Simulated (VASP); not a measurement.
Calculation: PBEsol GGA, VASP's PBE PAW potentials (set 64) (plane waves; VASP).

A VASP calculation is set up with these files.

INCAR:
```
ALGO = Normal
NSW = 40
PSTRESS = 450   ! kbar
ISMEAR = 0
ENCUT = 500
IBRION = 2   ! conjugate gradients
SIGMA = 0.05
EDIFF = 1E-6
LREAL = .FALSE.
LASPH = .TRUE.   ! aspherical one-centre terms
EDIFFG = -0.02
LMAXMIX = 4   ! l cut-off of mixed one-centre charges
NELM = 100
LCHARG = .FALSE.
PREC = Accurate
LWAVE = .FALSE.
GGA = PS
SYSTEM = CdI2
ISIF = 3
```

**KPOINTS**
```
Automatic mesh
0
Gamma
7 7 4
0 0 0
```

POSCAR:
```
CdI2
1
    1.7991945001    -3.1163048098     0.0000000000
    1.7991945001     3.1163048098     0.0000000000
    0.0000000000     0.0000000000     6.0765687938
Cd I
1 2
Direct
  0.0000000000   0.0000000000   0.0000000000
  0.3333330000   0.6666670000   0.2943177561
  0.6666670000   0.3333330000   0.7056822439
```

POTCAR, in this order: Cd I (PBE.64 set). Program: vasp_std.

Output of the run:

File OSZICAR:
```
...
DAV:   3     0.337340350015E+01    0.18397E+01   -0.71281E+00   984   0.304E+01    0.609E+00
DAV:   4     0.374334465334E+01    0.36994E+00   -0.13152E+00  1051   0.747E+00    0.645E+00
DAV:   5     0.378804387111E+01    0.44699E-01   -0.63215E-02  1250   0.282E+00    0.404E+00
DAV:   6     0.382537731606E+01    0.37333E-01   -0.16136E-01  1002   0.229E+00    0.111E+00
DAV:   7     0.382576350929E+01    0.38619E-03   -0.83260E-03  1057   0.682E-01    0.891E-01
DAV:   8     0.382540135683E+01   -0.36215E-03   -0.86050E-04  1168   0.281E-01    0.486E-01
DAV:   9     0.382539920407E+01   -0.21528E-05   -0.10921E-04  1166   0.109E-01    0.164E-01
DAV:  10     0.382539904170E+01   -0.16237E-06   -0.48271E-06  1086   0.142E-02
   2 F= 0.17652039E+02 E0= 0.17652432E+02  d E =0.268674E+01
       N       E                     dE             d eps       ncg     rms          rms(c)
DAV:   1    -0.128673047225E+02   -0.16693E+02   -0.24434E+02  1058   0.220E+02    0.379E+01
DAV:   2    -0.495842034300E+01    0.79089E+01   -0.22256E+01  1018   0.752E+01    0.219E+01
DAV:   3    -0.384373449795E+01    0.11147E+01   -0.13745E+00  1214   0.141E+01    0.186E+01
DAV:   4    -0.311156047197E+01    0.73217E+00   -0.12699E+00  1016   0.109E+01    0.580E+00
DAV:   5    -0.309592851238E+01    0.15632E-01   -0.84777E-02  1045   0.248E+00    0.260E+00
DAV:   6    -0.309763596003E+01   -0.17074E-02   -0.94183E-03  1291   0.121E+00    0.136E+00
DAV:   7    -0.309592352972E+01    0.17124E-02   -0.46191E-03  1097   0.838E-01    0.392E-01
DAV:   8    -0.309594212393E+01   -0.18594E-04   -0.21483E-04  1148   0.122E-01    0.308E-01
DAV:   9    -0.309594556279E+01   -0.34389E-05   -0.26003E-05  1031   0.475E-02    0.180E-01
DAV:  10    -0.309594768353E+01   -0.21207E-05   -0.10419E-05  1072   0.261E-02    0.241E-02
DAV:  11    -0.309594712402E+01    0.55951E-06   -0.88171E-07   518   0.632E-03
   3 F= 0.14710182E+02 E0= 0.14710182E+02  d E =-.255113E+00
       N       E                     dE             d eps       ncg     rms          rms(c)
DAV:   1    -0.300952118717E+01    0.86426E-01   -0.10858E-01  1061   0.414E+00    0.535E-01
DAV:   2    -0.300532689624E+01    0.41943E-02   -0.10612E-02  1021   0.179E+00    0.243E-01
DAV:   3    -0.300474775749E+01    0.57914E-03   -0.12962E-03  1162   0.396E-01    0.193E-01
DAV:   4    -0.300463297309E+01    0.11478E-03   -0.33228E-04   958   0.134E-01    0.445E-02
DAV:   5    -0.300462409271E+01    0.88804E-05   -0.77056E-05  1106   0.143E-01    0.490E-02
DAV:   6    -0.300462469303E+01   -0.60031E-06   -0.57949E-06  1003   0.199E-02
   4 F= 0.14708350E+02 E0= 0.14708350E+02  d E =-.256945E+00
       N       E                     dE             d eps       ncg     rms          rms(c)
DAV:   1    -0.297735822952E+01    0.27266E-01   -0.97221E-03  1061   0.124E+00    0.166E-01
DAV:   2    -0.297700752376E+01    0.35071E-03   -0.88028E-04  1020   0.515E-01    0.810E-02
DAV:   3    -0.297695811940E+01    0.49404E-04   -0.11030E-04  1165   0.118E-01    0.612E-02
DAV:   4    -0.297695038384E+01    0.77356E-05   -0.29024E-05   960   0.391E-02    0.150E-02
DAV:   5    -0.297694995458E+01    0.42926E-06   -0.74684E-06  1100   0.449E-02
   5 F= 0.14708260E+02 E0= 0.14708261E+02  d E =-.257035E+00
       N       E                     dE             d eps       ncg     rms          rms(c)
DAV:   1    -0.290992296188E+01    0.67027E-01   -0.18810E+00  1043   0.105E+01    0.139E+00
DAV:   2    -0.289643384658E+01    0.13489E-01   -0.67352E-02  1082   0.270E+00    0.572E-01
DAV:   3    -0.289166873356E+01    0.47651E-02   -0.70617E-03  1155   0.811E-01    0.298E-01
DAV:   4    -0.289097470373E+01    0.69403E-03   -0.13134E-03  1052   0.335E-01    0.132E-01
DAV:   5    -0.289097794884E+01   -0.32451E-05   -0.94116E-05  1149   0.105E-01    0.535E-02
DAV:   6    -0.289097550469E+01    0.24442E-05   -0.15420E-05  1023   0.341E-02    0.112E-02
DAV:   7    -0.289097459423E+01    0.91046E-06   -0.14856E-06   718   0.106E-02
   6 F= 0.14679406E+02 E0= 0.14679801E+02  d E =-.288542E-01
       N       E                     dE             d eps       ncg     rms          rms(c)
DAV:   1    -0.281703699287E+01    0.73939E-01   -0.12070E+00  1051   0.842E+00    0.120E+00
DAV:   2    -0.280803974366E+01    0.89972E-02   -0.44281E-02  1080   0.215E+00    0.493E-01
DAV:   3    -0.280490461839E+01    0.31351E-02   -0.47372E-03  1148   0.674E-01    0.261E-01
DAV:   4    -0.280448482806E+01    0.41979E-03   -0.78645E-04  1063   0.262E-01    0.119E-01
DAV:   5    -0.280448540067E+01   -0.57261E-06   -0.61740E-05  1160   0.872E-02    0.395E-02
DAV:   6    -0.280448287243E+01    0.25282E-05   -0.11224E-05  1011   0.324E-02    0.934E-03
DAV:   7    -0.280448228139E+01    0.59104E-06   -0.78291E-07   529   0.746E-03
   7 F= 0.14673079E+02 E0= 0.14673848E+02  d E =-.351813E-01
       N       E                     dE             d eps       ncg     rms          rms(c)
DAV:   1    -0.272359976351E+01    0.80883E-01   -0.22958E+00  1113   0.123E+01    0.142E+00
DAV:   2    -0.269353529927E+01    0.30064E-01   -0.59044E-02  1030   0.316E+00    0.615E-01
DAV:   3    -0.268420636588E+01    0.93289E-02   -0.11473E-02  1136   0.994E-01    0.320E-01
DAV:   4    -0.268261402135E+01    0.15923E-02   -0.24558E-03  1083   0.445E-01    0.144E-01
DAV:   5    -0.268258334322E+01    0.30678E-04   -0.18948E-04  1187   0.158E-01    0.568E-02
DAV:   6    -0.268258410113E+01   -0.75791E-06   -0.25828E-05  1055   0.636E-02    0.146E-02
DAV:   7    -0.268258350040E+01    0.60072E-06   -0.14727E-06   570   0.873E-03
   8 F= 0.14662664E+02 E0= 0.14663129E+02  d E =-.104150E-01
       N       E                     dE             d eps       ncg     rms          rms(c)
DAV:   1    -0.265876166014E+01    0.23822E-01   -0.82830E-02  1104   0.236E+00    0.268E-01
DAV:   2    -0.265766333477E+01    0.10983E-02   -0.22182E-03  1049   0.646E-01    0.119E-01
DAV:   3    -0.265733259294E+01    0.33074E-03   -0.39551E-04  1118   0.188E-01    0.666E-02
DAV:   4    -0.265726899983E+01    0.63593E-04   -0.10159E-04  1070   0.901E-02    0.256E-02
DAV:   5    -0.265726834002E+01    0.65981E-06   -0.67515E-06  1128   0.293E-02
   9 F= 0.14662348E+02 E0= 0.14662825E+02  d E =-.107310E-01
       N       E                     dE             d eps       ncg     rms          rms(c)
DAV:   1    -0.286964285471E+01   -0.21237E+00   -0.62933E-01  1064   0.933E+00    0.122E+00
DAV:   2    -0.285051456446E+01    0.19128E-01   -0.51123E-02  1044   0.368E+00    0.571E-01
DAV:   3    -0.284761914376E+01    0.28954E-02   -0.50570E-03  1220   0.767E-01    0.443E-01
DAV:   4    -0.284679778644E+01    0.82136E-03   -0.15126E-03   981   0.268E-01    0.997E-02
DAV:   5    -0.284677395868E+01    0.23828E-04   -0.29217E-04  1094   0.258E-01    0.953E-02
DAV:   6    -0.284677654921E+01   -0.25905E-05   -0.28423E-05  1028   0.443E-02    0.605E-02
DAV:   7    -0.284677169360E+01    0.48556E-05   -0.19791E-05  1134   0.678E-02    0.197E-02
DAV:   8    -0.284677188102E+01   -0.18742E-06   -0.15013E-06   510   0.104E-02
  10 F= 0.14665727E+02 E0= 0.14666269E+02  d E =0.337910E-02
       N       E                     dE             d eps       ncg     rms          rms(c)
DAV:   1    -0.271802858527E+01    0.12874E+00   -0.35690E-01  1056   0.696E+00    0.918E-01
DAV:   2    -0.270715223398E+01    0.10876E-01   -0.29655E-02  1045   0.287E+00    0.414E-01
DAV:   3    -0.270549697014E+01    0.16553E-02   -0.30758E-03  1204   0.578E-01    0.312E-01
DAV:   4    -0.270507289562E+01    0.42407E-03   -0.99247E-04   986   0.226E-01    0.739E-02
DAV:   5    -0.270505800016E+01    0.14895E-04   -0.16166E-04  1052   0.191E-01    0.792E-02
DAV:   6    -0.270505967826E+01   -0.16781E-05   -0.13483E-05  1061   0.291E-02    0.648E-02
DAV:   7    -0.270505942255E+01    0.25571E-06   -0.56539E-06  1020   0.342E-02
  11 F= 0.14661949E+02 E0= 0.14662440E+02  d E =-.399064E-03
```

OUTCAR:
```
------------------------ aborting loop because EDIFF is reached ----------------------------------------
  FORCE on cell =-STRESS in cart. coord.  units (eV):
  Direction    XX          YY          ZZ          XY          YZ          ZX
  --------------------------------------------------------------------------------------
  Total       17.3714070     17.3718143     17.3753209     -0.0000000      0.0000000      0.0000000
  in kB      450.1139685    450.1245217    450.2153814     -0.0000000      0.0000000      0.0000000
  external PRESSURE =       0.1512905 kB  Pullay stress =     450.0000000 kB
  volume of cell :       61.83
      direct lattice vectors                 reciprocal lattice vectors
     1.709425568 -2.960846644 -0.000000000     0.292495918 -0.168870617  0.000000000
     1.709425568  2.960846644 -0.000000000     0.292495918  0.168870617 -0.000000000
    -0.000000000  0.000000000  6.108393165     0.000000000 -0.000000000  0.163709174
  FREE ENERGIE OF THE ION-ELECTRON SYSTEM (eV)
  ---------------------------------------------------
  free  energy   TOTEN  =        -2.7050594226 eV

  energy  without entropy=       -2.7040771661  energy(sigma->0) =       -2.70456829
  enthalpy is  TOTEN    =        14.6619491532 eV   P V=       17.3670085757

 reached required accuracy - stopping structural energy minimisation
```
(Selected blocks of OUTCAR.)

File CONTCAR:
```
CdI2
   1.00000000000000
     1.7094255676085663   -2.9608466439090084   -0.0000000000000000
     1.7094255676085663    2.9608466439090084   -0.0000000000000000
    -0.0000000000000000    0.0000000000000001    6.1083931649152587
  Cd              I
     1     2
Direct
     0.0000000000000000    0.0000000000000000    0.0000000000000000
     0.3333330000000032    0.6666669999999968    0.3017394118212866
     0.6666669999999968    0.3333330000000032    0.6982605881787133
```

File OUTCAR:
```
 val. band max:        9.8770493384   @ k =   0.0000   0.0000   0.2500

 cond. band min:       9.9453425123   @ k =   0.1429  -0.0000   0.2500


 Fermi energy:         9.9336484498

 k-point     1 :       0.0000    0.0000    0.0000
  band No.  band energies     occupation
      1      -7.1371      2.00000
      2      -4.7924      2.00000
      3      -0.5162      2.00000
      4      -0.1603      2.00000
      5      -0.1603      2.00000
      6       0.1941      2.00000
      7       0.1941      2.00000
      8       0.9579      2.00000
      9       8.4179      2.00000
     10       9.0749      2.00000
     11       9.0749      2.00000
     12       9.5313      2.00000
     13       9.5314      2.00000
     14      12.4111      0.00000
     15      14.0797      0.00000
     16      16.4662      0.00000
     17      16.4665      0.00000

 k-point     2 :       0.1429   -0.0000    0.0000
  band No.  band energies     occupation
      1      -6.8399      2.00000
      2      -4.6506      2.00000
      3      -0.3602      2.00000
      4      -0.1266      2.00000
      5      -0.1009      2.00000
      6       0.1767      2.00000
      7       0.2007      2.00000
      8       1.1614      2.00000
      9       6.6209      2.00000
     10       7.9535      2.00000
     11       8.1377      2.00000
     12       9.1264      2.00000
     13       9.7792      1.99999
     14      12.9837      0.00000
     15      14.5272      0.00000
     16      15.5059      0.00000
     17      16.4722      0.00000

 k-point     3 :       0.2857   -0.0000    0.0000
  band No.  band energies     occupation
      1      -6.0056      2.00000
      2      -4.3356      2.00000
      3      -0.2815      2.00000
      4      -0.0684      2.00000
      5      -0.0188      2.00000
      6       0.2677      2.00000
      7       0.3318      2.00000
      8       1.9514      2.00000
      9       3.9616      2.00000
     10       5.6135      2.00000
     11       7.0090      2.00000
...
```

Energy and stress use the plane-wave basis of the starting cell. Without a dispersion term in the relaxation, distances and binding between the weakly bound layers, chains or molecules are unreliable, and so is what depends on them. Unless said otherwise, spin-orbit coupling is left out, though it shifts the bands of the heavy elements here.

The compound is CdI2 in the 1T layered structure. This run relaxes it under an external pressure of 45 GPa. Symmetry was kept, so distortions that lower it aren't found. The k-mesh is coarse (spacing up to 0.30 per Å, 2π included), so the numbers may not be converged in it.
